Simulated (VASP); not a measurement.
# Mo9Se17 (a cell with a defect) in VASP: single point with PBE

Aim: the single point of Mo9Se17 (a cell with a defect) with PBE.

Everything below comes from runs of VASP 6.6.1. Logs are shortened: lines on timing, memory, paths and dates and some standing lists are left out, and cuts for length are marked.

### Step 1. The cell of the first run

The cell holds a defect, 26 atoms: a = 9.960 Å, b = 9.960 Å, c = 30.100 Å, α = 90.00°, β = 90.00°, γ = 120.00°.

### Step 2. Single point, PBE

Contents of INCAR:

```
ALGO = Normal
DIPOL = 0.5 0.5 0.498
EDIFF = 1E-6
ENCUT = 520
GGA = PE
IDIPOL = 3
ISIF = 2
ISMEAR = 0
LASPH = T
LCHARG = T
LDIPOL = T
LELF = T
LREAL = Auto
LUSENCCL = F
LVACPOTAV = T
LVHAR = T
LWAVE = F
NBANDS = 133
NELM = 60
PREC = Accurate
SIGMA = 0.01
```

Contents of KPOINTS:

```
k-points
0
Gamma
  2 2 1
```

Contents of POSCAR:

```
Mo9Se17
1.0
    9.9600000000      0.0000000000      0.0000000000
   -4.9800000000      8.6256130217      0.0000000000
    0.0000000000      0.0000000000     30.1000000000
Mo Se
9 17
Direct
    0.1151711482      0.2181621852      0.4992574568
    0.1113160846      0.5556580423      0.5015323799
    0.1151711482      0.8970089630      0.4992574568
    0.4363243704      0.2181621852      0.4992574568
    0.4424110887      0.5514888442      0.5004505612
    0.4424110887      0.8909222446      0.5004505612
    0.7776752910      0.2220172488      0.5015323799
    0.7776752910      0.5556580423      0.5015323799
    0.7818444892      0.8909222446      0.5004505612
    0.2224471549      0.4366498856      0.5559425481
    0.2224471549      0.7857972694      0.5559425481
    0.5475360640      0.1108861784      0.5559425481
    0.5475360640      0.4366498856      0.5559425481
    0.5555555556      0.7777777778      0.5552236241
    0.8966834478      0.1108861784      0.5559425481
    0.8888888889      0.4444444444      0.5571371945
    0.8966834478      0.7857972694      0.5559425481
    0.2222222222      0.1111111111      0.4428628055
    0.2192679621      0.4420273087      0.4452039580
    0.2192679621      0.7772406533      0.4452039580
    0.5560926800      0.1140653713      0.4452039580
    0.5560926800      0.4420273087      0.4452039580
    0.5555555556      0.7777777778      0.4457590799
    0.8913060246      0.1140653713      0.4452039580
    0.8888888889      0.4444444444      0.4465879306
    0.8913060246      0.7772406533      0.4452039580
```

Potentials or basis: VASP PAW PBE potentials, release 64 (Mo_sv, Se).

On the command line:

```sh
> cat potpaw_PBE.64/Mo_sv/POTCAR potpaw_PBE.64/Se/POTCAR > POTCAR
> mpirun -np 1 vasp_std > vasp.out
```

OUTCAR:

```text
EDIFF = 1E-6
   ENCUT = 520
   GGA = PE
   ISIF = 2
   ISMEAR = 0
   LASPH = T
   LREAL = Auto
   NELM = 60
   PREC = Accurate

 ion  position               nearest neighbor table
   1  0.115  0.218  0.499-  18 2.51  19 2.53  24 2.53  15 2.54  10 2.54   4 3.20   3 3.20   5 3.29
                             9 3.29   2 3.38   7 3.38
   2  0.111  0.556  0.502-  25 2.53  16 2.55  20 2.56  19 2.56  10 2.57  11 2.57   5 3.32   6 3.32
                             7 3.32   8 3.32   3 3.38   1 3.38
   3  0.115  0.897  0.499-  18 2.51  20 2.53  26 2.53  11 2.54  17 2.54   4 3.20   1 3.20   6 3.29
                             9 3.29   2 3.38   8 3.38
   4  0.436  0.218  0.499-  18 2.51  21 2.53  22 2.53  12 2.54  13 2.54   1 3.20   3 3.20   6 3.29
                             5 3.29   7 3.38   8 3.38
   5  0.442  0.551  0.500-  10 2.53  13 2.53  19 2.54  22 2.54  23 2.55  14 2.55   1 3.29   4 3.29
                             2 3.32   8 3.32   6 3.38   9 3.38
   6  0.442  0.891  0.500-  12 2.53  11 2.53  20 2.54  21 2.54  23 2.55  14 2.55   3 3.29   4 3.29
                             2 3.32   7 3.32   5 3.38   9 3.38
   7  0.778  0.222  0.502-  25 2.53  16 2.55  21 2.56  24 2.56  12 2.57  15 2.57   6 3.32   9 3.32
                             8 3.32   2 3.32   4 3.38   1 3.38
   8  0.778  0.556  0.502-  25 2.53  16 2.55  22 2.56  26 2.56  13 2.57  17 2.57   9 3.32   5 3.32
                             7 3.32   2 3.32   4 3.38   3 3.38
   9  0.782  0.891  0.500-  17 2.53  15 2.53  26 2.54  24 2.54  23 2.55  14 2.55   3 3.29   1 3.29
                             8 3.32   7 3.32   5 3.38   6 3.38
  10  0.222  0.437  0.556-   5 2.53   1 2.54   2 2.57
  11  0.222  0.786  0.556-   6 2.53   3 2.54   2 2.57
  12  0.548  0.111  0.556-   6 2.53   4 2.54   7 2.57
  13  0.548  0.437  0.556-   5 2.53   4 2.54   8 2.57
  14  0.556  0.778  0.555-   9 2.55   5 2.55   6 2.55
  15  0.897  0.111  0.556-   9 2.53   1 2.54   7 2.57
[... 9 lines left out ...]
  25  0.889  0.444  0.447-   7 2.53   2 2.53   8 2.53
  26  0.891  0.777  0.445-   3 2.53   9 2.54   8 2.56

  LATTYP: Found a hexagonal cell.
 ALAT       =     9.9600000000
 C/A-ratio  =     3.0220883534

  Lattice vectors:

 A1 = (   9.9600000000,   0.0000000000,   0.0000000000)
 A2 = (  -4.9800000000,   8.6256130217,   0.0000000000)
 A3 = (   0.0000000000,   0.0000000000,  30.1000000000)

Analysis of symmetry for initial positions (statically):
=====================================================================
 Subroutine PRICEL returns:
 Original cell was already a primitive cell.

 Routine SETGRP: Setting up the symmetry group for a
 hexagonal supercell.

 Subroutine GETGRP returns: Found  6 space group operations
 (whereof  2 operations were pure point group operations)
 out of a pool of 24 trial point group operations.

The static configuration has the point symmetry C_1h.
 The point group associated with its full space group is C_3v.

Analysis of symmetry for dynamics (positions and initial velocities):
=====================================================================
 Subroutine PRICEL returns:
 Original cell was already a primitive cell.

 Routine SETGRP: Setting up the symmetry group for a
 hexagonal supercell.

 Subroutine GETGRP returns: Found  6 space group operations
 (whereof  2 operations were pure point group operations)
 out of a pool of 24 trial point group operations.

The dynamic configuration has the point symmetry C_1h.
 The point group associated with its full space group is C_3v.

 Subroutine INISYM returns: Found  6 space group operations
 (whereof  2 operations are pure point group operations),
 and found     1 'primitive' translations

----------------------------------------------------------------------------------------

                                     Primitive cell

  volume of cell :    2585.9243

  direct lattice vectors                    reciprocal lattice vectors
     9.960000000  0.000000000  0.000000000     0.100401606  0.057966894 -0.000000000
    -4.980000000  8.625613022  0.000000000     0.000000000  0.115933789  0.000000000
     0.000000000  0.000000000 30.100000000     0.000000000 -0.000000000  0.033222591

  length of vectors
     9.960000000  9.960000000 30.100000000     0.115933789  0.115933789  0.033222591

  position of ions in fractional coordinates (direct lattice)
     0.115171148  0.218162185  0.499257457
     0.111316085  0.555658042  0.501532380
     0.115171148  0.897008963  0.499257457
     0.436324370  0.218162185  0.499257457
     0.442411089  0.551488844  0.500450561
     0.442411089  0.890922245  0.500450561
[... 18 lines left out ...]
     0.888888889  0.444444444  0.446587931
     0.891306025  0.777240653  0.445203958

  ion indices of the primitive-cell ions
   primitive index   ion index
                 1           1
                 2           2
                 3           3
                 4           4
                 5           5
                 6           6
[... 18 lines left out ...]
                25          25
                26          26

----------------------------------------------------------------------------------------

 KPOINTS: k-points

Automatic generation of k-mesh.
 Grid dimensions read from file:
 generate k-points for:    2    2    1

 Generating k-lattice:

  Cartesian coordinates                     Fractional coordinates (reciprocal lattice)
     0.050200803  0.028983447 -0.000000000     0.500000000  0.000000000  0.000000000
     0.000000000  0.057966894  0.000000000     0.000000000  0.500000000  0.000000000
     0.000000000 -0.000000000  0.033222591     0.000000000  0.000000000  1.000000000

  Length of vectors
     0.057966894  0.057966894  0.033222591

  Shift w.r.t. Gamma in fractional coordinates (k-lattice)
     0.000000000  0.000000000  0.000000000

 Subroutine IBZKPT returns following result:
 ===========================================

 Found      2 irreducible k-points:

 Following reciprocal coordinates:
            Coordinates               Weight
  0.000000  0.000000  0.000000      1.000000
  0.500000  0.000000  0.000000      3.000000
   k-points           NKPTS =      2   k-points in BZ     NKDIM =      2   number of bands    NBANDS=    133
   number of dos      NEDOS =    301   number of ions     NIONS =     26
   total plane-waves  NPLWV = ******
   dimension x,y,z NGX =    80 NGY =   80 NGZ =  224
   dimension x,y,z NGXF=   160 NGYF=  160 NGZF=  448
   ions per type =               9  17
   NGX,Y,Z   is equivalent  to a cutoff of  13.35, 13.35, 12.37 a.u.
   NGXF,Y,Z  is equivalent  to a cutoff of  26.71, 26.71, 24.74 a.u.
 SYSTEM =  unknown system
   PREC   = accura    normal or accurate (medium, high low for compatibility)
   ISTART =      0    job   : 0-new  1-cont  2-samecut
   ICHARG =      2    charge: 1-file 2-atom 10-const
   ISPIN  =      1    spin polarized calculation?
   LNONCOLLINEAR =      F non collinear calculations
   LSORBIT =      F    spin-orbit coupling
   LASPH  =      T    aspherical Exc in radial PAW
   ENCUT  =  520.0 eV  38.22 Ry    6.18 a.u.  18.52 18.52 55.97*2*pi/ulx,y,z
   NELM   =     60;   NELMIN=  2; NELMDL= -5     # of ELM steps
   EDIFF  = 0.1E-05   stopping-criterion for ELM
   LREAL  =      T    real-space projection
   EDIFFG = 0.1E-04   stopping-criterion for IOM
   NSW    =      0    number of steps for IOM
   IBRION =     -1    ionic relax: 0-MD 1-quasi-New 2-CG
   NFREE  =      0    steps in history (QN), initial steepest desc. (CG)
   ISIF   =      2    stress and relaxation
   ISYM   =      2    0-nonsym 1-usesym 2-fastsym
   POTIM  = 0.5000    time-step for ionic-motion
   TEBEG  =    0.0;   TEEND  =   0.0 temperature during run
   PSTRESS=    0.0 pullay stress
   NELECT =     228.0000    total number of electrons
   NUPDOWN=      -1.0000    fix difference up-down
   EMIN   =  10.00;   EMAX   =-10.00  energy-range for DOS
   EFERMI =   0.00;   METHOD = LEGACY
   ISMEAR =     0;   SIGMA  =   0.01  broadening in eV -4-tet -1-fermi 0-gaus
   EFERMI_NEDOS =   21; number of points for ismear=-14 and -15
   IALGO  =     38    algorithm
   IMIX   =      4    mixing-type and parameters
     AMIX     =   0.40;   BMIX     =  1.00
     AMIX_MAG =   1.60;   BMIX_MAG =  1.00
  volume/ion in A,a.u.               =      99.46       671.18
  Fermi-wavevector in a.u.,A,eV,Ry     =   0.728643  1.376935  7.223604  0.530920
  Thomas-Fermi vector in A             =   1.820167
   LORBIT       =      0    0 simple, 1 ext, 2 COOP (PROOUT), +10 PAW based schemes
   GGA     = PE    functional components
   LHFCALC =     F    Hartree Fock is set to
   AEXX    =    0.0000 exact exchange contribution
   IVDW    =     0    specifies the selected vdW correction
   LEPSILON=     F    determine dielectric tensor
   LRPA    =     F    only Hartree local field effects (RPA)
 non-spin polarized calculation
 Gauss-broadening in eV      SIGMA  =   0.01
  energy-cutoff  :      520.00
  volume of cell :     2585.92
 maximum number of plane-waves:     69566
 NGX is ok and might be reduce to    80
   NGX = 37   NGY = 37   NGZ =111

 dipolmoment           0.000000      0.000000     -0.020183 electrons x Angstroem

 number of electron     227.9999998 magnetization

 dipolmoment           0.000000      0.000000      0.020782 electrons x Angstroem

 Free energy of the ion-electron system (eV)
  ---------------------------------------------------
  ext. energy  EPLUGINS =         0.00000000
  ---------------------------------------------------
  free energy    TOTEN  =      -173.75253453 eV

  energy without entropy =     -173.75253453  energy(sigma->0) =     -173.75253453

 E-fermi :  -2.9510     XC(G=0):  -2.5863

 val. band max:       -2.9962067000   @ k =   0.0000   0.0000   0.0000
 cond. band min:      -2.0832087477   @ k =   0.0000   0.0000   0.0000
 fundamental gap:      0.9129979522
 Fermi energy:        -2.9509875082

 k-point     1 :       0.0000    0.0000    0.0000
  band No.  band energies     occupation
      1     -63.8866      2.00000
      2     -63.8794      2.00000
      3     -63.8794      2.00000
      4     -63.8390      2.00000
      5     -63.8274      2.00000
      6     -63.8274      2.00000
[... 118 lines left out ...]
    125      -0.9333      0.00000
    126      -0.9333      0.00000

 k-point     2 :       0.5000    0.0000    0.0000
  band No.  band energies     occupation
      1     -63.8860      2.00000
      2     -63.8801      2.00000
      3     -63.8794      2.00000
      4     -63.8387      2.00000
      5     -63.8277      2.00000
      6     -63.8274      2.00000
[... 118 lines left out ...]
    125      -0.8471      0.00000
    126      -0.7834      0.00000
 [bands above 126 left out]

------------------------ aborting loop because EDIFF is reached ----------------------------------------

  FORCE on cell =-STRESS in cart. coord.  units (eV):
  Direction    XX          YY          ZZ          XY          YZ          ZX
  --------------------------------------------------------------------------------------
  -------------------------------------------------------------------------------------
  Total       -7.0972987     -7.0972987      0.9271707      0.0000000      0.0000000      0.0000000
  in kB       -4.3973179     -4.3973179      0.5744530      0.0000000      0.0000000      0.0000000
  external PRESSURE =      -2.7400609 kB  Pullay stress =       0.0000000 kB

 VOLUME and BASIS-vectors are now :
 -----------------------------------------------------------------------------
  energy-cutoff  :      520.00
  volume of cell :     2585.92
      direct lattice vectors                 reciprocal lattice vectors
     9.960000000  0.000000000  0.000000000     0.100401606  0.057966894 -0.000000000
    -4.980000000  8.625613022  0.000000000     0.000000000  0.115933789  0.000000000
     0.000000000  0.000000000 30.100000000     0.000000000 -0.000000000  0.033222591

 POSITION                                       TOTAL-FORCE (eV/Angst)
 -----------------------------------------------------------------------------------
      0.06066      1.88178     15.02765         0.008778     -0.005068      0.017719
     -1.65847      4.79289     15.09612         0.000949      0.000548      0.003216
     -3.32000      7.73725     15.02765        -0.000000      0.010136      0.017719
      3.25934      1.88178     15.02765        -0.008778     -0.005068      0.017719
      1.66000      4.75693     15.06356         0.000000     -0.000831     -0.000588
     -0.03038      7.68475     15.06356        -0.000720      0.000416     -0.000588
[... 18 lines left out ...]
      6.64000      3.83361     13.44230         0.000000      0.000000     -0.031600
      5.00675      6.70418     13.40064        -0.000338     -0.002173     -0.039028
 -----------------------------------------------------------------------------------
    total drift:                               -0.000029     -0.000022     -0.025738

  FREE ENERGIE OF THE ION-ELECTRON SYSTEM (eV)
  ---------------------------------------------------
  free  energy   TOTEN  =      -173.7525345271 eV

  energy  without entropy=     -173.7525345271  energy(sigma->0) =     -173.75253453

 vacuum level on the upper side and lower side of the slab         2.346         2.302
```

It took 3.3 min on 1 × NVIDIA H100 80GB with 1 thread of Intel Xeon Platinum 8481C at 2.70GHz (Sapphire Rapids), shared host; peak memory 2.6 GiB.

What came out:

| Item | Value |
| --- | --- |
| Free energy | -173.7525 eV |
| Largest force | 0.042 eV/Å |
| Band gap on the k mesh | 0.91 eV |

Forces in eV/Å, atoms in the order of the input:
```
Mo   0.009 -0.005  0.018
Mo   0.001  0.001  0.003
Mo   0.000  0.010  0.018
Mo  -0.009 -0.005  0.018
Mo   0.000 -0.001 -0.001
Mo  -0.001  0.000 -0.001
Mo   0.000 -0.001  0.003
Mo  -0.001  0.001  0.003
Mo   0.001  0.000 -0.001
Se  -0.003 -0.002  0.036
Se  -0.003 -0.002  0.036
Se   0.000  0.004  0.036
Se   0.003 -0.002  0.036
Se   0.000  0.000  0.037
Se   0.000  0.004  0.036
Se   0.000  0.000  0.033
Se   0.003 -0.002  0.036
Se   0.000  0.000 -0.042
Se  -0.002  0.001 -0.039
Se   0.000 -0.002 -0.039
Se   0.002  0.001 -0.039
Se   0.002  0.001 -0.039
Se   0.000  0.000 -0.037
Se  -0.002  0.001 -0.039
Se   0.000  0.000 -0.032
Se   0.000 -0.002 -0.039
```

Levels at points of the mesh, in eV from the valence-band top:
| k point | band 111 | band 112 | band 113 | band 114 | band 115 | band 116 | band 117 | band 118 |
| --- | --- | --- | --- | --- | --- | --- | --- | --- |
| (0.00, 0.00, 0.00) | -0.34 | -0.06 | -0.06 | 0.00 | 0.91 | 0.91 | 1.44 | 1.44 |
| (0.50, 0.00, 0.00) | -0.44 | -0.36 | -0.31 | -0.12 | 1.04 | 1.08 | 1.71 | 1.72 |
